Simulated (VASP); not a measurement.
These are PBEsol GGA, VASP's PBE PAW potentials (set 64) (plane waves; VASP) values and carry that method's errors.

The input files of a VASP run:

### POSCAR
```
AlB2
1
    1.4970540767    -2.5929732646    -0.0000000000
    1.4970540767     2.5929732646     0.0000000000
    0.0000000000     0.0000000000     3.2763819335
Al B
1 2
Direct
  0.0000000000   0.0000000000   1.0000000000
  0.3333330000   0.6666670000   0.5000000000
  0.6666670000   0.3333330000   0.5000000000
```

KPOINTS:
```
Automatic mesh
0
G
  11 11 8
```

### INCAR
```
SYSTEM = AlB2
PREC = Accurate
ENCUT = 520
EDIFF = 1E-6
NELM = 100
ALGO = Normal
LREAL = .FALSE.
LASPH = .TRUE.
ISMEAR = 1
SIGMA = 0.1
GGA = PS
LWAVE = .FALSE.
LCHARG = .FALSE.
IBRION = 2
ISIF = 3
NSW = 60
EDIFFG = -0.02
```

POTCAR, in this order: Al B (PBE.64 set). Program: vasp_std.

What VASP printed:

**OSZICAR**
```
       N       E                     dE             d eps       ncg     rms          rms(c)
DAV:   1     0.439661902431E+01    0.43966E+01   -0.38760E+03  1344   0.872E+02
DAV:   2    -0.196174797816E+02   -0.24014E+02   -0.23047E+02  1864   0.125E+02
DAV:   3    -0.198977701882E+02   -0.28029E+00   -0.27427E+00  1672   0.159E+01
DAV:   4    -0.198987117106E+02   -0.94152E-03   -0.94192E-03  1952   0.725E-01
DAV:   5    -0.198987120999E+02   -0.38928E-06   -0.38978E-06  1784   0.139E-02    0.554E+00
DAV:   6    -0.185817638989E+02    0.13169E+01   -0.29049E+00  1456   0.991E+00    0.257E+00
DAV:   7    -0.183898268914E+02    0.19194E+00   -0.93185E-01  1672   0.565E+00    0.881E-01
DAV:   8    -0.183861235263E+02    0.37034E-02   -0.16408E-02  1360   0.136E+00    0.171E-01
DAV:   9    -0.183858045513E+02    0.31898E-03   -0.20274E-03  1648   0.274E-01    0.570E-02
DAV:  10    -0.183858005240E+02    0.40273E-05   -0.55717E-05  1656   0.655E-02    0.224E-02
DAV:  11    -0.183858005198E+02    0.42556E-08   -0.11327E-06  1672   0.112E-02
   1 F= -.18385801E+02 E0= -.18385576E+02  d E =-.183858E+02
       N       E                     dE             d eps       ncg     rms          rms(c)
DAV:   1    -0.183862134491E+02   -0.41293E-03   -0.87971E-03  1832   0.858E-01    0.625E-02
DAV:   2    -0.183860407018E+02    0.17275E-03   -0.41213E-04  1616   0.144E-01    0.310E-02
DAV:   3    -0.183860057678E+02    0.34934E-04   -0.15491E-04  1648   0.770E-02    0.946E-03
DAV:   4    -0.183860041286E+02    0.16392E-05   -0.50059E-06  1472   0.193E-02    0.296E-03
DAV:   5    -0.183860039592E+02    0.16942E-06   -0.30780E-07   848   0.398E-03
   2 F= -.18386004E+02 E0= -.18385865E+02  d E =-.203439E-03
       N       E                     dE             d eps       ncg     rms          rms(c)
DAV:   1    -0.183860676292E+02   -0.63501E-04   -0.82463E-04  1848   0.263E-01    0.193E-02
DAV:   2    -0.183860519836E+02    0.15646E-04   -0.37824E-05  1576   0.437E-02    0.973E-03
DAV:   3    -0.183860491136E+02    0.28700E-05   -0.14188E-05  1656   0.234E-02    0.298E-03
DAV:   4    -0.183860491374E+02   -0.23801E-07   -0.46473E-07   808   0.591E-03
   3 F= -.18386049E+02 E0= -.18385884E+02  d E =-.248618E-03
```

**OUTCAR**
```
------------------------ aborting loop because EDIFF is reached ----------------------------------------
  FORCE on cell =-STRESS in cart. coord.  units (eV):
  Direction    XX          YY          ZZ          XY          YZ          ZX
  --------------------------------------------------------------------------------------
  Total       -0.0230800     -0.0230800     -0.0365999      0.0000000      0.0000000     -0.0000000
  in kB       -1.4524748     -1.4524743     -2.3033102      0.0000000      0.0000000     -0.0000000
  external PRESSURE =      -1.7360864 kB  Pullay stress =       0.0000000 kB
  volume of cell :       25.46
      direct lattice vectors                 reciprocal lattice vectors
     1.498912301 -2.596191802 -0.000000000     0.333575220 -0.192589777  0.000000000
     1.498912301  2.596191802 -0.000000000     0.333575220  0.192589777 -0.000000000
    -0.000000000  0.000000000  3.271106083     0.000000000  0.000000000  0.305706992
 POSITION                                       TOTAL-FORCE (eV/Angst)
 -----------------------------------------------------------------------------------
     -0.00000      0.00000      3.27111         0.000000      0.000000      0.000000
      1.49891      0.86540      1.63555        -0.000000     -0.000000     -0.000000
      1.49891     -0.86540      1.63555        -0.000000     -0.000000      0.000000
 -----------------------------------------------------------------------------------
    total drift:                                0.000000     -0.000000      0.000000
  FREE ENERGIE OF THE ION-ELECTRON SYSTEM (eV)
  ---------------------------------------------------
  free  energy   TOTEN  =       -18.3860491374 eV

  energy  without entropy=      -18.3855550760  energy(sigma->0) =      -18.38588445

 reached required accuracy - stopping structural energy minimisation
```
(Selected blocks of OUTCAR.)

### CONTCAR
```
AlB2
   1.00000000000000
     1.4989123011773988   -2.5961918021015284   -0.0000000000000000
     1.4989123011773988    2.5961918021015284   -0.0000000000000000
    -0.0000000000000000    0.0000000000000000    3.2711060825531777
  Al              B
     1     2
Direct
     0.0000000000000000    0.0000000000000000    1.0000000000000000
     0.3333330000000032    0.6666669999999968    0.5000000000000000
     0.6666669999999968    0.3333330000000032    0.5000000000000000
```

The compound is AlB2 in the AlB2 type structure. This run relaxes it. Symmetry was kept, so distortions that lower it aren't found. The start is the result of an earlier pass. The electron count is odd and the run is not spin-polarised, which forces a metal.
